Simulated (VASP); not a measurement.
**CaRhO3: magnetic orders**

Wanted: the lowest of several collinear orders of CaRhO3. The start is a computed cell from the Materials Project.

Main program and level: VASP 6.6.1; PBEsol, DFT+U (Rh d 2 eV), spin-polarised, from parallel moments; plane waves and PAW (Ca_sv, Rh_pv, O), in the first sound run; inputs show where later runs differ.

## Step 1: Starting point

It takes space group Cmcm (No. 63, orthorhombic). Conventional cell: a = 3.113 Å, b = 9.802 Å, c = 7.298 Å, α = 90.00°, β = 90.00°, γ = 90.00°. Ca has 8 O at 2.31 to 2.51 Å nearest. Rh has 6 O at 1.97 to 2.03 Å nearest. Nearest to O lie 2 Rh at 1.97 Å and 2 Ca at 2.31 Å. O has 2 Rh at 2.03 Å and 3 Ca at 2.44 to 2.51 Å nearest. Farther neighbours and most contacts between anions are not listed.

## Step 2: Magnetic order, 10 atoms, start order ferro

Each run starts from other signs of the moments at the same geometry and cutoff; gentle mixing helps it keep them. Any wave vector in a name is a fraction of the reciprocal vectors of the first cell as typed.

INCAR

```
SYSTEM = CaRhO3
PREC = Normal
ENCUT = 480
EDIFF = 1E-06
NELM = 150
ISMEAR = -1
SIGMA = 0.05
LREAL = .FALSE.
ALGO = Normal
GGA = PS
NBANDS = 53
ISPIN = 2
MAGMOM = 0 0 1 1 0 0 0 0 0 0
LDAU = .TRUE.
LDAUTYPE = 2
LDAUL = -1 2 -1
LDAUU = 0 2 0
LDAUJ = 0 0 0
LDAUPRINT = 1
LASPH = .TRUE.
LMAXMIX = 4
LORBIT = 11
LWAVE = .FALSE.
LCHARG = .TRUE.
KPAR = 4
AMIX = 0.2
BMIX = 1E-04
AMIX_MAG = 0.8
BMIX_MAG = 1E-04
```

POSCAR

```
CaRhO3
1.0
    1.5565709103     -4.9009609359      0.0000000000
    1.5565709103      4.9009609359      0.0000000000
    0.0000000000      0.0000000000      7.2975860801
Ca Rh O
2 2 6
Direct
    0.7498370300      0.2501629700      0.2500000000
    0.2501629700      0.7498370300      0.7500000000
    0.0000000000      0.0000000000      0.5000000000
    0.0000000000      0.0000000000      0.0000000000
    0.0755089500      0.9244910500      0.2500000000
    0.9244910500      0.0755089500      0.7500000000
    0.3734113300      0.6265886700      0.4478044100
    0.6265886700      0.3734113300      0.5521955900
    0.3734113300      0.6265886700      0.0521955900
    0.6265886700      0.3734113300      0.9478044100
```

KPOINTS

```
Automatic mesh
0
Gamma
8 8 4
0 0 0
```

Potentials, in the order of the species: Ca_sv, Rh_pv and O (PBE family, release 64).

Launch:

```bash
> mpirun -np 4 vasp_std
```

The log of the run:

```text
[banner, memory and clock lines left out]
running    4 mpi-ranks, on    1 nodes
 distrk:  each k-point on    1 cores,    4 groups
 distr:  one band on    1 cores,    1 groups

 POSCAR found type information on POSCAR CaRhO
 POSCAR found :  3 types and      10 ions
|                                                                             |
|               ----> ADVICE to this user running VASP <----                  |
|                                                                             |
|     You enforced a specific xc type in the INCAR file but a different       |
|     [... a line on the potential file left out ...]
|     I HOPE YOU KNOW WHAT YOU ARE DOING!                                     |
|                                                                             |

 LDA part: xc-table for (Slater+PW92), standard interpolation
 POSCAR, INCAR and KPOINTS ok, starting setup
 FFT: planning ... GRIDC
 FFT: planning ... GRID_SOFT
 FFT: planning ... GRID
 WAVECAR not read
 entering main loop
       N       E                     dE             d eps       ncg     rms          rms(c)
DAV:   1     0.964796128375E+03    0.96480E+03   -0.46525E+04 13700   0.162E+03
DAV:   2     0.113396401189E+02   -0.95346E+03   -0.91957E+03 14389   0.498E+02
DAV:   3    -0.760555629016E+02   -0.87395E+02   -0.86097E+02 18485   0.142E+02
DAV:   4    -0.789270220575E+02   -0.28715E+01   -0.28611E+01 20166   0.227E+01
DAV:   5    -0.790424513011E+02   -0.11543E+00   -0.11537E+00 19906   0.346E+00    0.441E+01
DAV:   6    -0.658789613043E+02    0.13163E+02   -0.32124E+01 15351   0.347E+01    0.214E+01
DAV:   7    -0.661255743594E+02   -0.24661E+00   -0.42980E+00 14947   0.940E+00    0.192E+01
DAV:   8    -0.661448972937E+02   -0.19323E-01   -0.22175E-01 20538   0.273E+00    0.138E+01
DAV:   9    -0.661957265533E+02   -0.50829E-01   -0.12079E-01 15855   0.265E+00    0.513E+00
DAV:  10    -0.662021797047E+02   -0.64532E-02   -0.65611E-02 14607   0.189E+00    0.114E+00
DAV:  11    -0.662029655153E+02   -0.78581E-03   -0.14226E-02 16723   0.739E-01    0.672E-01
DAV:  12    -0.662032442689E+02   -0.27875E-03   -0.19361E-03 15294   0.264E-01    0.367E-01
DAV:  13    -0.662031727261E+02    0.71543E-04   -0.16135E-03 15438   0.236E-01    0.124E-01
DAV:  14    -0.662031882624E+02   -0.15536E-04   -0.33259E-04 17507   0.103E-01    0.736E-02
DAV:  15    -0.662032233719E+02   -0.35110E-04   -0.11014E-04 15171   0.431E-02    0.506E-02
DAV:  16    -0.662032294029E+02   -0.60310E-05   -0.19514E-05 15187   0.212E-02    0.405E-02
DAV:  17    -0.662032295320E+02   -0.12911E-06   -0.13822E-05 15008   0.191E-02    0.141E-02
DAV:  18    -0.662032302341E+02   -0.70210E-06   -0.20505E-06 10574   0.763E-03
   1 F= -.66203230E+02 E0= -.66188181E+02  d E =-.300986E-01  mag=     1.9990
```

Elapsed: 2.3 min, on 4 MPI ranks of Intel Xeon Platinum 8259CL at 2.50GHz (Skylake/Cascade Lake), shared host; peak memory 2.1 GiB.

The logs omit lines about the potential files and the build; timing stands in the text.

From OUTCAR (step 2):

```text
ion  position               nearest neighbor table
   1  0.750  0.250  0.250-   5 2.31   5 2.31   7 2.44   7 2.44   9 2.44   9 2.44  10 2.51   8 2.51
                             4 3.06   3 3.06
   2  0.250  0.750  0.750-   6 2.31   6 2.31  10 2.44   8 2.44   8 2.44  10 2.44   9 2.51   7 2.51
                             4 3.06   3 3.06
   3  0.000  0.000  0.500-   5 1.97   6 1.97   8 2.03   7 2.03   8 2.03   7 2.03   1 3.06   2 3.06

  LATTYP: Found a base centered orthorhombic cell.
 ALAT       =     3.1131418206
 B/A-ratio  =     3.1485625894
 C/A-ratio  =     2.3441225940

 Subroutine GETGRP returns: Found  8 space group operations
 (whereof  4 operations were pure point group operations)

The static configuration has the point symmetry C_2h.
 The point group associated with its full space group is D_2h.

 Found     63 irreducible k-points:

   k-points           NKPTS =     63   k-points in BZ     NKDIM =     63   number of bands    NBANDS=     53

   dimension x,y,z NGX =    28 NGY =   28 NGZ =   40
   dimension x,y,z NGXF=    56 NGYF=   56 NGZF=   80

   ENCUT  =  480.0 eV  35.28 Ry    5.94 a.u.   9.19  9.19 13.04*2*pi/ulx,y,z

   NELECT =      86.0000    total number of electrons

 k-points in reciprocal lattice and weights: Automatic mesh
   0.00000000  0.00000000  0.00000000       0.004
   0.12500000  0.00000000  0.00000000       0.016
   0.25000000  0.00000000  0.00000000       0.016
   0.37500000  0.00000000  0.00000000       0.016
   0.50000000  0.00000000  0.00000000       0.008
   0.12500000  0.12500000  0.00000000       0.008
   0.25000000  0.12500000  0.00000000       0.016
   0.37500000  0.12500000  0.00000000       0.016
   0.50000000  0.12500000  0.00000000       0.016
[...]
-0.37500000  0.37500000  0.50000000       0.008
   0.50000000  0.50000000  0.50000000       0.004

atom =   3  type =  2  l = 2

 onsite density matrix

spin component  1

  0.5165  0.0000  0.0000  0.1396  0.0000
  0.0000  0.8146 -0.1779  0.0000  0.0255
  0.0000 -0.1779  0.6199  0.0000  0.0536
  0.1396  0.0000  0.0000  0.9028  0.0000
  0.0000  0.0255  0.0536  0.0000  0.9107

spin component  2

  0.4568  0.0000  0.0000  0.0130  0.0000
  0.0000  0.7486 -0.1332  0.0000  0.0531
  0.0000 -0.1332  0.5795  0.0000  0.0301
  0.0130  0.0000  0.0000  0.5251  0.0000
  0.0000  0.0531  0.0301  0.0000  0.8917

 occupancies and eigenvectors

  o =  0.4544  v =  0.0000  0.0000  0.0000  0.0000  0.0000 -0.9835  0.0000  0.0000  0.1807  0.0000      0.0000  0.0000  0.0000  0.0000  0.0000  0.0000  0.0000  0.0000  0.0000  0.0000
  o =  0.4714  v = -0.9514  0.0000  0.0000  0.3078  0.0000  0.0000  0.0000  0.0000  0.0000  0.0000      0.0000  0.0000  0.0000  0.0000  0.0000  0.0000  0.0000  0.0000  0.0000  0.0000
  o =  0.4993  v =  0.0000  0.0000  0.0000  0.0000  0.0000  0.0000  0.4889  0.8622  0.0000 -0.1323      0.0000  0.0000  0.0000  0.0000  0.0000  0.0000  0.0000  0.0000  0.0000  0.0000
  o =  0.5058  v =  0.0000  0.5030  0.8521  0.0000 -0.1444  0.0000  0.0000  0.0000  0.0000  0.0000      0.0000  0.0000  0.0000  0.0000  0.0000  0.0000  0.0000  0.0000  0.0000  0.0000
  o =  0.5275  v =  0.0000  0.0000  0.0000  0.0000  0.0000 -0.1807  0.0000  0.0000 -0.9835  0.0000      0.0000  0.0000  0.0000  0.0000  0.0000  0.0000  0.0000  0.0000  0.0000  0.0000
  o =  0.8104  v =  0.0000  0.0000  0.0000  0.0000  0.0000  0.0000 -0.7969  0.5032  0.0000  0.3342      0.0000  0.0000  0.0000  0.0000  0.0000  0.0000  0.0000  0.0000  0.0000  0.0000
  o =  0.9100  v =  0.0000  0.0000  0.0000  0.0000  0.0000  0.0000  0.3547 -0.0579  0.0000  0.9332      0.0000  0.0000  0.0000  0.0000  0.0000  0.0000  0.0000  0.0000  0.0000  0.0000
  o =  0.9144  v =  0.0000 -0.6411  0.2558  0.0000 -0.7235  0.0000  0.0000  0.0000  0.0000  0.0000      0.0000  0.0000  0.0000  0.0000  0.0000  0.0000  0.0000  0.0000  0.0000  0.0000
  o =  0.9250  v =  0.0000 -0.5796  0.4565  0.0000  0.6750  0.0000  0.0000  0.0000  0.0000  0.0000      0.0000  0.0000  0.0000  0.0000  0.0000  0.0000  0.0000  0.0000  0.0000  0.0000
  o =  0.9479  v = -0.3078  0.0000  0.0000 -0.9514  0.0000  0.0000  0.0000  0.0000  0.0000  0.0000      0.0000  0.0000  0.0000  0.0000  0.0000  0.0000  0.0000  0.0000  0.0000  0.0000

atom =   4  type =  2  l = 2

 onsite density matrix

spin component  1

  0.5165  0.0000  0.0000 -0.1396  0.0000
  0.0000  0.8146  0.1779  0.0000 -0.0255
  0.0000  0.1779  0.6199  0.0000  0.0536
 -0.1396  0.0000  0.0000  0.9028  0.0000
  0.0000 -0.0255  0.0536  0.0000  0.9107

spin component  2

  0.4568  0.0000  0.0000 -0.0130  0.0000
  0.0000  0.7486  0.1332  0.0000 -0.0531
  0.0000  0.1332  0.5795  0.0000  0.0301
 -0.0130  0.0000  0.0000  0.5251  0.0000
  0.0000 -0.0531  0.0301  0.0000  0.8917

 occupancies and eigenvectors

  o =  0.4544  v =  0.0000  0.0000  0.0000  0.0000  0.0000  0.9835 -0.0000  0.0000  0.1807 -0.0000      0.0000  0.0000  0.0000  0.0000  0.0000  0.0000  0.0000  0.0000  0.0000  0.0000
  o =  0.4714  v = -0.9514  0.0000  0.0000 -0.3078  0.0000  0.0000  0.0000  0.0000  0.0000  0.0000      0.0000  0.0000  0.0000  0.0000  0.0000  0.0000  0.0000  0.0000  0.0000  0.0000
  o =  0.4993  v =  0.0000  0.0000  0.0000  0.0000  0.0000  0.0000  0.4889 -0.8622 -0.0000  0.1323      0.0000  0.0000  0.0000  0.0000  0.0000  0.0000  0.0000  0.0000  0.0000  0.0000
  o =  0.5058  v =  0.0000 -0.5030  0.8521  0.0000 -0.1444  0.0000  0.0000  0.0000  0.0000  0.0000      0.0000  0.0000  0.0000  0.0000  0.0000  0.0000  0.0000  0.0000  0.0000  0.0000
  o =  0.5275  v =  0.0000  0.0000  0.0000  0.0000  0.0000 -0.1807  0.0000 -0.0000  0.9835  0.0000      0.0000  0.0000  0.0000  0.0000  0.0000  0.0000  0.0000  0.0000  0.0000  0.0000
  o =  0.8104  v =  0.0000  0.0000  0.0000  0.0000  0.0000 -0.0000  0.7969  0.5032  0.0000  0.3342      0.0000  0.0000  0.0000  0.0000  0.0000  0.0000  0.0000  0.0000  0.0000  0.0000
  o =  0.9100  v =  0.0000  0.0000  0.0000  0.0000  0.0000  0.0000 -0.3547 -0.0579 -0.0000  0.9332      0.0000  0.0000  0.0000  0.0000  0.0000  0.0000  0.0000  0.0000  0.0000  0.0000
  o =  0.9144  v =  0.0000  0.6411  0.2558  0.0000 -0.7235  0.0000  0.0000  0.0000  0.0000  0.0000      0.0000  0.0000  0.0000  0.0000  0.0000  0.0000  0.0000  0.0000  0.0000  0.0000
  o =  0.9250  v =  0.0000  0.5796  0.4565  0.0000  0.6750  0.0000  0.0000  0.0000  0.0000  0.0000      0.0000  0.0000  0.0000  0.0000  0.0000  0.0000  0.0000  0.0000  0.0000  0.0000
  o =  0.9479  v = -0.3078  0.0000  0.0000  0.9514  0.0000  0.0000  0.0000  0.0000  0.0000  0.0000      0.0000  0.0000  0.0000  0.0000  0.0000  0.0000  0.0000  0.0000  0.0000  0.0000

 average (electrostatic) potential at core
       1 -41.8804       2 -41.8804       3 -77.5991       4 -77.5991       5 -69.6095
       6 -69.6095       7 -69.4842       8 -69.4842       9 -69.4842      10 -69.4842

 E-fermi :   5.2841

 spin component 1
 k-point     1 :       0.0000    0.0000    0.0000
  band No.  band energies     occupation
    ...
     40       3.8279      1.00000
     41       3.8806      1.00000
     42       4.6138      1.00000
     43       4.8163      0.99991
     44       4.9772      0.99785
     45       7.3710      0.00000
     46       7.9328      0.00000
     47       8.1690      0.00000
     48       8.6810      0.00000
     49      10.2707      0.00000
    ...

 k-point     2 :       0.1250    0.0000    0.0000
  band No.  band energies     occupation
    ...
     40       4.0810      1.00000
     41       4.2067      1.00000
     42       4.5189      1.00000
     43       4.6884      0.99999
     44       4.9229      0.99927
     45       7.3273      0.00000
     46       7.8084      0.00000
     47       7.9476      0.00000
     48       8.7268      0.00000
     49      10.6210      0.00000
    ...

 k-point     3 :       0.2500    0.0000    0.0000
  band No.  band energies     occupation
    ...
     40       4.1982      1.00000
     41       4.2886      1.00000
     42       4.3453      1.00000
     43       4.5431      1.00000
     44       4.8145      0.99992
     45       7.2615      0.00000
     46       7.6419      0.00000
     47       7.6441      0.00000
     48       8.8984      0.00000
     49      11.4245      0.00000
    ...

 k-point     4 :       0.3750    0.0000    0.0000
  band No.  band energies     occupation
    ...
     40       3.8443      1.00000
     41       3.9035      1.00000
     42       3.9079      1.00000
     43       4.8021      0.99993
     44       4.8264      0.99989
     45       7.2457      0.00000
     46       7.4719      0.00000
     47       7.5625      0.00000
     48       9.1587      0.00000
     49      11.6666      0.00000
    ...

 k-point     5 :       0.5000    0.0000    0.0000
  band No.  band energies     occupation
    ...
     40       3.3523      1.00000
     41       3.4403      1.00000
     42       3.7585      1.00000
     43       4.8735      0.99973
     44       4.8914      0.99961
     45       7.2512      0.00000
     46       7.3611      0.00000
     47       7.5726      0.00000
     48       9.3027      0.00000
     49      11.6428      0.00000
    ...

 k-point     6 :       0.1250    0.1250    0.0000
  band No.  band energies     occupation
    ...
     40       4.1931      1.00000
     41       4.2298      1.00000
     42       4.3353      1.00000
     43       4.5531      1.00000
     44       4.7954      0.99994
     45       7.2803      0.00000
     46       7.7071      0.00000
     47       7.7219      0.00000
     48       8.8585      0.00000
     49      11.4511      0.00000
    ...

  Total       -2.6087653     -2.3081374     -2.8370355      0.0000000     -0.0000000      0.0000000
  in kB      -37.5393042    -33.2133647    -40.8240401      0.0000000     -0.0000000      0.0000000
  external PRESSURE =     -37.1922363 kB  Pullay stress =       0.0000000 kB

  energy-cutoff  :      480.00
  volume of cell :      111.34
      direct lattice vectors                 reciprocal lattice vectors
     1.556570910 -4.900960936  0.000000000     0.321218903 -0.102020809  0.000000000
     1.556570910  4.900960936  0.000000000     0.321218903  0.102020809  0.000000000
     0.000000000  0.000000000  7.297586080     0.000000000  0.000000000  0.137031614

 POSITION                                       TOTAL-FORCE (eV/Angst)
 -----------------------------------------------------------------------------------
      1.55657     -2.44888      1.82440         0.000000      0.015519     -0.000000
      1.55657      2.44888      5.47319         0.000000     -0.015519     -0.000000
      0.00000      0.00000      3.64879         0.000000     -0.000000     -0.000000
      0.00000      0.00000      0.00000         0.000000     -0.000000     -0.000000
      1.55657      4.16083      1.82440         0.000000      0.022660     -0.000000
      1.55657     -4.16083      5.47319         0.000000     -0.022660     -0.000000
      1.55657      1.24081      3.26789         0.000000     -0.097383      0.043668
      1.55657     -1.24081      4.02969         0.000000      0.097383     -0.043668
      1.55657      1.24081      0.38090         0.000000     -0.097383     -0.043668
      1.55657     -1.24081      6.91668         0.000000      0.097383      0.043668
 -----------------------------------------------------------------------------------
    total drift:                                0.000000      0.000000      0.000000

  FREE ENERGIE OF THE ION-ELECTRON SYSTEM (eV)
  ---------------------------------------------------
  free  energy   TOTEN  =       -66.2032302341 eV

  energy  without entropy=      -66.1731315991  energy(sigma->0) =      -66.18818092

 total charge
# of ion       s       p       d       tot
------------------------------------------
    1        2.032   5.870   0.295   8.198
    2        2.032   5.870   0.295   8.198
    3        0.375   6.389   6.915  13.680
    4        0.375   6.389   6.915  13.680
    5        1.563   3.429   0.000   4.992
    6        1.563   3.429   0.000   4.992
    7        1.561   3.397   0.000   4.959
    8        1.561   3.397   0.000   4.959
    9        1.561   3.397   0.000   4.959
   10        1.561   3.397   0.000   4.959
--------------------------------------------------
tot         14.187  44.966  14.421  73.574

 magnetization (x)
# of ion       s       p       d       tot
------------------------------------------
    1        0.003   0.003   0.001   0.007
    2        0.003   0.003   0.001   0.007
    3        0.001   0.001   0.563   0.565
    4        0.001   0.001   0.563   0.565
    5        0.002   0.155   0.000   0.157
    6        0.002   0.155   0.000   0.157
    7        0.002   0.097   0.000   0.099
    8        0.002   0.097   0.000   0.099
    9        0.002   0.097   0.000   0.099
   10        0.002   0.097   0.000   0.099
--------------------------------------------------
tot          0.020   0.709   1.128   1.857

[... 6 further parts left out ...]
```

The magnetic state follows from one typed start and may not be the lowest. The PAW data sets were made with PBE, which is usual practice but a small mismatch for other functionals.

This step gave:

```
electronic cycles                                 : 18
electrons                                         : 86
free energy (TOTEN)                               : -66.2032 eV
energy at zero smearing                           : -66.1882 eV
Fermi energy                                      : 5.284 eV
moment of the cell, from the last line of the log : 1.999 μB
metallic                                          : yes
```

Spin moment in the PAW sphere by atom:

```
atom  spin moment in the PAW sphere (μB)
 Ca1                               0.007
 Ca2                               0.007
 Rh3                               0.565
 Rh4                               0.565
  O5                               0.157
  O6                               0.157
  O7                               0.099
  O8                               0.099
  O9                               0.099
 O10                               0.099
```

Force by atom:

```
atom  x (eV/Å)  y (eV/Å)  z (eV/Å)   size
 Ca1     0.000     0.016     0.000  0.016
 Ca2     0.000    -0.016     0.000  0.016
 Rh3     0.000     0.000     0.000  0.000
 Rh4     0.000     0.000     0.000  0.000
  O5     0.000     0.023     0.000  0.023
  O6     0.000    -0.023     0.000  0.023
  O7     0.000    -0.097     0.044  0.107
  O8     0.000     0.097    -0.044  0.107
  O9     0.000    -0.097    -0.044  0.107
 O10     0.000     0.097     0.044  0.107
```

[end of part 1 of 3]

[Lines on the potential files, build, host, timing and source positions are cut from VASP's logs without a mark.]

[Logs are printed without paths, hosts, clocks, repeated set-up lines and the standing remarks that a program may print on its own settings, such as how far it seeks lower states.]

[Hosts, paths, dates, database ids (printed as entryN), source tags and the programs' standing remarks are cut or masked in the printed files.]

[Runs that stopped without an error message from VASP are left out.]

[In band tables of VASP the shares of atoms and orbitals are scaled to a sum of 1 inside the atoms' spheres.]
